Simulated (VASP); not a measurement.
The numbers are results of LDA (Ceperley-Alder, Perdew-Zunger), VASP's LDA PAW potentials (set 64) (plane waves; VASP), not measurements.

VASP input:

KPOINTS:
```
K-points
0
G
  9 9 9
0 0 0
```

**INCAR**
```
ALGO=Normal
EDIFF=1E-7
ENCUT=520
ISIF=2
ISMEAR=0
LASPH=.TRUE.
LCHARG=.FALSE.
LMAXMIX=4
LREAL=.FALSE.
LWAVE=.FALSE.
NELM=100
PREC=Accurate
SIGMA=0.05
SYSTEM=GaP
```

### POSCAR
```
GaP
1.0
  0.0000000000   2.7496924498   2.7496924498
  2.7496924498   0.0000000000   2.7496924498
  2.7496924498   2.7496924498   0.0000000000
Ga P
1 1
Cartesian
  0.0000000000   0.0000000000   0.0000000000
  1.3748462249   1.3748462249   1.3748462249
```

POTCAR, in this order: Ga_d P (LDA.64 set). Program: vasp_std.

The resulting files:

OSZICAR:
```
       N       E                     dE             d eps       ncg     rms          rms(c)
DAV:   1     0.793548940038E+02    0.79355E+02   -0.94337E+03   936   0.193E+03
DAV:   2    -0.463082575818E+01   -0.83986E+02   -0.81262E+02  1015   0.335E+02
DAV:   3    -0.106093546634E+02   -0.59785E+01   -0.59522E+01  1145   0.750E+01
DAV:   4    -0.107221089196E+02   -0.11275E+00   -0.11271E+00  1133   0.113E+01
DAV:   5    -0.107244611406E+02   -0.23522E-02   -0.23521E-02  1138   0.135E+00    0.419E+00
DAV:   6    -0.104660999701E+02    0.25836E+00   -0.44481E-01  1416   0.122E+01    0.267E+00
DAV:   7    -0.104218437926E+02    0.44256E-01   -0.94212E-02  1131   0.229E+00    0.101E+00
DAV:   8    -0.104169965963E+02    0.48472E-02   -0.11755E-02  1075   0.145E+00    0.151E-01
DAV:   9    -0.104169805043E+02    0.16092E-04   -0.10215E-03  1386   0.510E-01    0.658E-02
DAV:  10    -0.104169836369E+02   -0.31326E-05   -0.44959E-05  1288   0.749E-02    0.272E-02
DAV:  11    -0.104169901352E+02   -0.64983E-05   -0.78708E-06  1077   0.511E-02    0.450E-03
DAV:  12    -0.104169899622E+02    0.17303E-06   -0.66339E-07  1119   0.114E-02    0.351E-03
DAV:  13    -0.104169899609E+02    0.12433E-08   -0.14602E-07   706   0.421E-03
   1 F= -.10416990E+02 E0= -.10416990E+02  d E =-.621412E-13
```

**OUTCAR**
```
------------------------ aborting loop because EDIFF is reached ----------------------------------------
  FORCE on cell =-STRESS in cart. coord.  units (eV):
  Direction    XX          YY          ZZ          XY          YZ          ZX
  --------------------------------------------------------------------------------------
  Total       -1.1920562     -1.1920562     -1.1920562      0.0000000      0.0000000     -0.0000000
  in kB      -45.9330134    -45.9330134    -45.9330134      0.0000000      0.0000000     -0.0000000
  external PRESSURE =     -45.9330134 kB  Pullay stress =       0.0000000 kB
  volume of cell :       41.58
      direct lattice vectors                 reciprocal lattice vectors
     0.000000000  2.749692450  2.749692450    -0.181838518  0.181838518  0.181838518
     2.749692450  0.000000000  2.749692450     0.181838518 -0.181838518  0.181838518
     2.749692450  2.749692450  0.000000000     0.181838518  0.181838518 -0.181838518
  FREE ENERGIE OF THE ION-ELECTRON SYSTEM (eV)
  ---------------------------------------------------
  free  energy   TOTEN  =       -10.4169899609 eV

  energy  without entropy=      -10.4169899609  energy(sigma->0) =      -10.41698996
```
(Selected blocks of OUTCAR.)

File OUTCAR:
```
 val. band max:        4.2324359534   @ k =   0.0000   0.0000   0.0000

 cond. band min:       5.6500041457   @ k =   0.0000   0.0000   0.0000


 Fermi energy:         4.4634563822

 k-point     1 :       0.0000    0.0000    0.0000
  band No.  band energies     occupation
      1     -10.4278      2.00000
      2     -10.4278      2.00000
      3     -10.4278      2.00000
      4     -10.3375      2.00000
      5     -10.3375      2.00000
      6      -8.0789      2.00000
      7       4.2324      2.00000
      8       4.2324      2.00000
      9       4.2324      2.00000
     10       5.6500      0.00000
     11       8.0299      0.00000
     12       8.0299      0.00000
     13       8.0299      0.00000

 k-point     2 :       0.1111    0.0000    0.0000
  band No.  band energies     occupation
      1     -10.4365      2.00000
      2     -10.4244      2.00000
      3     -10.4244      2.00000
      4     -10.3375      2.00000
      5     -10.3375      2.00000
      6      -7.9242      2.00000
      7       2.8069      2.00000
      8       4.0503      2.00000
      9       4.0503      2.00000
     10       6.3498      0.00000
     11       8.3085      0.00000
     12       8.3085      0.00000
     13       8.3892      0.00000

 k-point     3 :       0.2222    0.0000    0.0000
  band No.  band energies     occupation
      1     -10.4575      2.00000
      2     -10.4166      2.00000
      3     -10.4166      2.00000
      4     -10.3368      2.00000
      5     -10.3368      2.00000
      6      -7.4788      2.00000
      7       0.8323      2.00000
      8       3.6787      2.00000
      9       3.6787      2.00000
     10       6.2317      0.00000
     11       8.7928      0.00000
     12       8.7928      0.00000
     13       9.8530      0.00000

 k-point     4 :       0.3333    0.0000    0.0000
  band No.  band energies     occupation
      1     -10.4797      2.00000
      2     -10.4094      2.00000
      3     -10.4094      2.00000
...
```

The compound is GaP in the zinc blende structure. This cell is one point of a volume scan, at 1.06 of the reference volume.
